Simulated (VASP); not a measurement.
# TlSbF2 (P1) in VASP: notebook

One crystal, TlSbF2, is run at these levels: PBE; tasks: single point, molecular dynamics.

Program: VASP 6.6.1. These are calculated values, not measurements. Logs are shortened: lines on timing, memory, paths and dates and some standing lists are left out, and cuts for length are marked.

### 1 Starting point

The typed cell holds 4 atoms: a = 3.832 Å, b = 3.832 Å, c = 7.081 Å, α = 105.70°, β = 105.70°, γ = 60.00°.

The cell was built by a generator and needn't be a form met in nature.

### 2 Single point, PBE

Contents of INCAR:

```
SYSTEM = TlSbF2
  PREC = Accurate
  ENCUT = 520
  EDIFF = 1E-7
  ISMEAR = -1
  SIGMA = 0.1
  LREAL = .False.
  LASPH = .True.
  NELM = 100
  ALGO = Normal
  ISIF = 2
  LWAVE = .False.
  LCHARG = .False.
  GGA = PE
  NBANDS = 24
```

Contents of KPOINTS:

```
regular mesh
0
Gamma
  4 4 2
  0 0 0
```

Contents of POSCAR:

```
TlSbF2
1.0
    1.9158723100      3.3183881900     -0.0000007400
   -1.9158723100      3.3183881900     -0.0000007400
    0.0000000000     -2.2122572900      6.7262684900
F Sb Tl
2 1 1
Direct
    0.2783459559      0.2595926185      0.7140421774
    0.7231166401      0.8541024050      0.2729601368
    0.5055075430      0.4864175443      0.5019323476
   -0.0034170397     -0.0024769979      0.0000570890
```

Potentials or basis: VASP PAW PBE potentials, release 64 (F, Sb, Tl_d).

Started as:

```console
> cat potpaw_PBE.64/F/POTCAR potpaw_PBE.64/Sb/POTCAR potpaw_PBE.64/Tl_d/POTCAR > POTCAR
> mpirun -np 1 vasp_std > vasp.out
```

OUTCAR:

```text
SYSTEM = TlSbF2
   PREC = Accurate
   ENCUT = 520
   EDIFF = 1E-7
   ISMEAR = -1
   LREAL = .False.
   LASPH = .True.
   NELM = 100
   ISIF = 2
   GGA = PE

 ion  position               nearest neighbor table
   1  0.278  0.260  0.714-   3 2.44   3 2.74   3 2.74   4 2.83   4 2.88
   2  0.723  0.854  0.273-   3 2.40   4 2.72   4 2.81   3 2.83
   3  0.506  0.486  0.502-   2 2.40   1 2.44   1 2.74   1 2.74   2 2.83
   4  0.997  0.998  0.000-   2 2.72   2 2.81   1 2.83   1 2.88

  LATTYP: Found a trigonal (rhomboedric) cell.
 ALAT       =     7.0807323153
 COS(alpha) =     0.8535778546

  Lattice vectors:

 A1 = (  -1.9158723100,   1.1061309000,   6.7262677500)
 A2 = (   0.0000000000,  -2.2122572900,   6.7262684900)
 A3 = (   1.9158723100,   1.1061309000,   6.7262677500)

Analysis of symmetry for initial positions (statically):
=====================================================================
 Subroutine PRICEL returns:
 Original cell was already a primitive cell.

 Routine SETGRP: Setting up the symmetry group for a
 trigonal (rhombohedral) supercell.

 Subroutine GETGRP returns: Found  1 space group operations
 (whereof  1 operations were pure point group operations)
 out of a pool of 12 trial point group operations.

The static configuration has the point symmetry C_1 .

Analysis of symmetry for dynamics (positions and initial velocities):
=====================================================================
 Subroutine PRICEL returns:
 Original cell was already a primitive cell.

 Routine SETGRP: Setting up the symmetry group for a
 trigonal (rhombohedral) supercell.

 Subroutine GETGRP returns: Found  1 space group operations
 (whereof  1 operations were pure point group operations)
 out of a pool of 12 trial point group operations.

The dynamic configuration has the point symmetry C_1 .

 Subroutine INISYM returns: Found  1 space group operations
 (whereof  1 operations are pure point group operations),
 and found     1 'primitive' translations

----------------------------------------------------------------------------------------

                                     Primitive cell

  volume of cell :      85.5260

  direct lattice vectors                    reciprocal lattice vectors
     1.915872310  3.318388190 -0.000000740     0.260977727  0.150675571  0.049556917
    -1.915872310  3.318388190 -0.000000740    -0.260977727  0.150675571  0.049556917
     0.000000000 -2.212257290  6.726268490     0.000000000  0.000000033  0.148670853

  length of vectors
     3.831744627  3.831744627  7.080732315     0.305398739  0.305398739  0.148670853

  position of ions in fractional coordinates (direct lattice)
     0.278345956  0.259592619  0.714042177
     0.723116640  0.854102405  0.272960137
     0.505507543  0.486417544  0.501932348
     0.996582960  0.997523002  0.000057089

  ion indices of the primitive-cell ions
   primitive index   ion index
                 1           1
                 2           2
                 3           3
                 4           4

----------------------------------------------------------------------------------------

 KPOINTS: regular mesh

Automatic generation of k-mesh.
 Grid dimensions read from file:
 generate k-points for:    4    4    2

 Generating k-lattice:

  Cartesian coordinates                     Fractional coordinates (reciprocal lattice)
     0.065244432  0.037668893  0.012389229     0.250000000 -0.000000000  0.000000000
    -0.065244432  0.037668893  0.012389229    -0.000000000  0.250000000  0.000000000
     0.000000000  0.000000017  0.074335426     0.000000000  0.000000000  0.500000000

  Length of vectors
     0.076349685  0.076349685  0.074335426

  Shift w.r.t. Gamma in fractional coordinates (k-lattice)
     0.000000000  0.000000000  0.000000000

 -----------------------------------------------------------------------------
|                                                                             |
|           W    W    AA    RRRRR   N    N  II  N    N   GGGG   !!!           |
|           W    W   A  A   R    R  NN   N  II  NN   N  G    G  !!!           |
|           W    W  A    A  R    R  N N  N  II  N N  N  G       !!!           |
|           W WW W  AAAAAA  RRRRR   N  N N  II  N  N N  G  GGG   !            |
|           WW  WW  A    A  R   R   N   NN  II  N   NN  G    G                |
|           W    W  A    A  R    R  N    N  II  N    N   GGGG   !!!           |
|                                                                             |
|     Your reciprocal lattice and k-lattice belong to different lattice       |
|     classes:                                                                |
|                                                                             |
|        The reciprocal lattice is rhombohedral (trigonal),                   |
|        whereas your k-lattice is base-centered monoclinic.                  |
|                                                                             |
|     Results are often still useful ...                                      |
|                                                                             |
 -----------------------------------------------------------------------------

 WARNING: IBZKPT: internal override: KBLOWUP is changed to .FALSE.
      ... skipping the blow-up phase ...

 Subroutine IBZKPT returns following result:
 ===========================================

 Found     20 irreducible k-points:

 Following reciprocal coordinates:
            Coordinates               Weight
  0.000000  0.000000  0.000000      1.000000
  0.250000 -0.000000  0.000000      2.000000
  0.500000 -0.000000  0.000000      1.000000
 -0.000000  0.250000  0.000000      2.000000
  0.250000  0.250000  0.000000      2.000000
  0.500000  0.250000  0.000000      2.000000
[... 12 lines left out ...]
  0.250000  0.500000  0.500000      2.000000
  0.500000  0.500000  0.500000      1.000000
   k-points           NKPTS =     20   k-points in BZ     NKDIM =     20   number of bands    NBANDS=     24
   number of dos      NEDOS =    301   number of ions     NIONS =      4
   total plane-waves  NPLWV =  42336
   dimension x,y,z NGX =    28 NGY =   28 NGZ =   54
   dimension x,y,z NGXF=    56 NGYF=   56 NGZF=  108
   ions per type =               2   1   1
   NGX,Y,Z   is equivalent  to a cutoff of  12.15, 12.15, 12.68 a.u.
   NGXF,Y,Z  is equivalent  to a cutoff of  24.30, 24.30, 25.36 a.u.
 SYSTEM =  TlSbF2
   PREC   = accura    normal or accurate (medium, high low for compatibility)
   ISTART =      0    job   : 0-new  1-cont  2-samecut
   ICHARG =      2    charge: 1-file 2-atom 10-const
   ISPIN  =      1    spin polarized calculation?
   LNONCOLLINEAR =      F non collinear calculations
   LSORBIT =      F    spin-orbit coupling
   LASPH  =      T    aspherical Exc in radial PAW
   ENCUT  =  520.0 eV  38.22 Ry    6.18 a.u.   7.12  7.12 13.17*2*pi/ulx,y,z
   NELM   =    100;   NELMIN=  2; NELMDL= -5     # of ELM steps
   EDIFF  = 0.1E-06   stopping-criterion for ELM
   LREAL  =      F    real-space projection
   EDIFFG = 0.1E-05   stopping-criterion for IOM
   NSW    =      0    number of steps for IOM
   IBRION =     -1    ionic relax: 0-MD 1-quasi-New 2-CG
   NFREE  =      0    steps in history (QN), initial steepest desc. (CG)
   ISIF   =      2    stress and relaxation
   ISYM   =      2    0-nonsym 1-usesym 2-fastsym
   POTIM  = 0.5000    time-step for ionic-motion
   TEBEG  =    0.0;   TEEND  =   0.0 temperature during run
   PSTRESS=    0.0 pullay stress
   NELECT =      32.0000    total number of electrons
   NUPDOWN=      -1.0000    fix difference up-down
   EMIN   =  10.00;   EMAX   =-10.00  energy-range for DOS
   EFERMI =   0.00;   METHOD = LEGACY
   ISMEAR =    -1;   SIGMA  =   0.10  broadening in eV -4-tet -1-fermi 0-gaus
   EFERMI_NEDOS =   21; number of points for ismear=-14 and -15
   IALGO  =     38    algorithm
   IMIX   =      4    mixing-type and parameters
     AMIX     =   0.40;   BMIX     =  1.00
     AMIX_MAG =   1.60;   BMIX_MAG =  1.00
  volume/ion in A,a.u.               =      21.38       144.29
  Fermi-wavevector in a.u.,A,eV,Ry     =   1.179665  2.229244 18.934011  1.391611
  Thomas-Fermi vector in A             =   2.315972
   LORBIT       =      0    0 simple, 1 ext, 2 COOP (PROOUT), +10 PAW based schemes
   GGA     = PE    functional components
   LHFCALC =     F    Hartree Fock is set to
   AEXX    =    0.0000 exact exchange contribution
   IVDW    =     0    specifies the selected vdW correction
   LEPSILON=     F    determine dielectric tensor
   LRPA    =     F    only Hartree local field effects (RPA)
 non-spin polarized calculation
  energy-cutoff  :      520.00
  volume of cell :       85.53
 maximum number of plane-waves:      2316
   NGX = 15   NGY = 15   NGZ = 27

 number of electron      31.9999992 magnetization

 Free energy of the ion-electron system (eV)
  ---------------------------------------------------
  ext. energy  EPLUGINS =         0.00000000
  ---------------------------------------------------
  free energy    TOTEN  =       -14.30831406 eV

  energy without entropy =      -14.23842433  energy(sigma->0) =      -14.27336919

 E-fermi :   5.1026     XC(G=0):  -9.4062

 val. band max:        5.0253972375   @ k =   0.2500  -0.0000   0.5000
 cond. band min:       5.1369872937   @ k =  -0.0000   0.2500   0.5000
 fundamental gap:      0.1115900562
 Fermi energy:         5.1025993382

 k-point     1 :       0.0000    0.0000    0.0000
  band No.  band energies     occupation
      1     -18.7564      2.00000
      2     -18.6469      2.00000
      3      -6.6271      2.00000
      4      -6.6266      2.00000
      5      -6.6043      2.00000
      6      -6.4462      2.00000
[... 16 lines left out ...]
     23      13.9359      0.00000
     24      14.1535      0.00000

 k-point     2 :       0.2500   -0.0000    0.0000
  band No.  band energies     occupation
      1     -18.7132      2.00000
      2     -18.6333      2.00000
      3      -6.6642      2.00000
      4      -6.5277      2.00000
      5      -6.5156      2.00000
      6      -6.4882      2.00000
[... 478 lines left out ...]
 k-point    20 :       0.5000    0.5000    0.5000
  band No.  band energies     occupation
      1     -18.6661      2.00000
      2     -18.6177      2.00000
      3      -6.7056      2.00000
      4      -6.5437      2.00000
      5      -6.4794      2.00000
      6      -6.4235      2.00000
[... 16 lines left out ...]
     23      13.4721      0.00000
     24      15.5296      0.00000

------------------------ aborting loop because EDIFF is reached ----------------------------------------

  FORCE on cell =-STRESS in cart. coord.  units (eV):
  Direction    XX          YY          ZZ          XY          YZ          ZX
  --------------------------------------------------------------------------------------
  -------------------------------------------------------------------------------------
  Total       -0.0056027     -0.5028157      0.5788346      0.8557437      0.2057030      0.9932697
  in kB       -0.1049572     -9.4193632     10.8434418     16.0308446      3.8534810     18.6071500
  external PRESSURE =       0.4397071 kB  Pullay stress =       0.0000000 kB

 VOLUME and BASIS-vectors are now :
 -----------------------------------------------------------------------------
  energy-cutoff  :      520.00
  volume of cell :       85.53
      direct lattice vectors                 reciprocal lattice vectors
     1.915872310  3.318388190 -0.000000740     0.260977727  0.150675571  0.049556917
    -1.915872310  3.318388190 -0.000000740    -0.260977727  0.150675571  0.049556917
     0.000000000 -2.212257290  6.726268490     0.000000000  0.000000033  0.148670853

 POSITION                                       TOTAL-FORCE (eV/Angst)
 -----------------------------------------------------------------------------------
      0.03593      0.20544      4.80284         0.205729      0.143168      0.205138
     -0.25095      4.62997      1.83600        -0.315093     -0.035168     -0.082753
      0.03657      2.18119      3.37613         0.132517     -0.215503     -0.102791
     -0.00180      6.61709      0.00038        -0.023152      0.107503     -0.019594
 -----------------------------------------------------------------------------------
    total drift:                               -0.000308      0.001071      0.000364

  FREE ENERGIE OF THE ION-ELECTRON SYSTEM (eV)
  ---------------------------------------------------
  free  energy   TOTEN  =       -14.3083140555 eV

  energy  without entropy=      -14.2384243344  energy(sigma->0) =      -14.27336919
```

Run time: 33 s. Hardware: 1 thread of Intel Xeon Platinum 8488C (Sapphire Rapids), shared host; peak memory 0.21 GiB.

Results:

| Item | Value |
| --- | --- |
| Free energy | -14.3083 eV |
| Pressure | 0.0 GPa |
| Largest force | 0.328 eV/Å |
| Band gap on the k mesh | none (metal or under the smearing width) |

Forces in eV/Å, atoms in the order of the input:
```
F    0.206  0.143  0.205
F   -0.315 -0.035 -0.083
Sb   0.133 -0.216 -0.103
Tl  -0.023  0.108 -0.020
```

Caveat: the k mesh is coarse (spacing up to 0.48 Å⁻¹), so the values aren't converged.

### 3 Single point, PBE

Contents of INCAR:

```
SYSTEM = TlSbF2
  PREC = Accurate
  ENCUT = 520
  EDIFF = 1E-6
  ISMEAR = -1
  SIGMA = 0.1
  LREAL = .FALSE.
  LASPH = .TRUE.
  NELM = 100
  ALGO = Fast
  ISIF = 2
  LWAVE = .FALSE.
  LCHARG = .TRUE.
  GGA = PE
  LELF = .TRUE.
  LVHAR = .TRUE.
  NBANDS = 24
```

Contents of KPOINTS:

```
regular mesh
0
G
  4 4 2
  0 0 0
```

Contents of POSCAR:

```
TlSbF2
1.0
    1.9158723100      3.3183881900     -0.0000007400
   -1.9158723100      3.3183881900     -0.0000007400
    0.0000000000     -2.2122572900      6.7262684900
F Sb Tl
2 1 1
Direct
    0.3772923519      0.2610069404      0.7244739754
    0.6252386974      0.9903345320      0.2611251986
    0.5097518800      0.4669494450      0.5027485489
   -0.0060450725     -0.0036738289     -0.0002988295
```

Potentials or basis: VASP PAW PBE potentials, release 64 (F, Sb, Tl_d).

Started as:

```console
> cat potpaw_PBE.64/F/POTCAR potpaw_PBE.64/Sb/POTCAR potpaw_PBE.64/Tl_d/POTCAR > POTCAR
> mpirun -np 1 vasp_std > vasp.out
```

Wall time 34 s (1 thread of Intel Xeon Platinum 8488C (Sapphire Rapids), shared host); peak memory 0.21 GiB.

The run converged. Its results:

```yaml
Free_energy: -14.5495 eV
Pressure: 3.8 GPa
Largest_force: 0.454 eV/Å
Band_gap_on_the_k_mesh: none (metal or under the smearing width)
```

Forces in eV/Å, atoms in the order of the input:
```
F    0.076  0.136  0.057
F    0.071 -0.242 -0.254
Sb  -0.264  0.025  0.368
Tl   0.117  0.081 -0.172
```

Stress tensor (GPa, compression positive):
```
3.98 1.91 2.21
1.91 1.65 2.10
2.21 2.10 5.85
```

Levels at points of the mesh, in eV from the Fermi level:
| k point | band 12 | band 13 | band 14 | band 15 | band 16 | band 17 | band 18 | band 19 | band 20 | band 21 |
| --- | --- | --- | --- | --- | --- | --- | --- | --- | --- | --- |
| (0.00, 0.00, 0.00) | -5.85 | -5.72 | -5.46 | -3.66 | -1.26 | 2.25 | 3.06 | 5.04 | 6.45 | 6.97 |
| (0.50, 0.00, 0.00) | -6.09 | -5.81 | -4.96 | -3.75 | -1.46 | 0.65 | 1.22 | 1.98 | 3.54 | 4.73 |
| (0.00, 0.50, 0.00) | -6.02 | -5.72 | -4.71 | -3.68 | -0.99 | -0.02 | 1.39 | 2.26 | 3.07 | 4.93 |
| (0.50, 0.50, 0.00) | -6.02 | -5.73 | -4.87 | -3.68 | -1.50 | 0.33 | 1.16 | 3.12 | 4.04 | 4.94 |
| (0.00, 0.00, 0.50) | -5.87 | -5.49 | -5.37 | -4.71 | 0.40 | 2.27 | 2.48 | 3.11 | 6.33 | 7.03 |
| (0.50, 0.00, 0.50) | -5.98 | -5.82 | -4.88 | -3.46 | -1.81 | 0.03 | 1.77 | 2.69 | 4.31 | 4.55 |
| (0.00, 0.50, 0.50) | -6.07 | -5.80 | -4.67 | -3.70 | -1.49 | 0.24 | 1.35 | 2.56 | 4.16 | 4.69 |
| (0.50, 0.50, 0.50) | -6.01 | -5.67 | -4.40 | -3.65 | -1.01 | 0.04 | 1.08 | 2.60 | 3.17 | 4.99 |

Caveat: the k mesh is coarse (spacing up to 0.48 Å⁻¹), so the values aren't converged. Spin-orbit coupling is left out, which matters for the levels of Sb, Tl.

(Continued in part 2 of 2.)
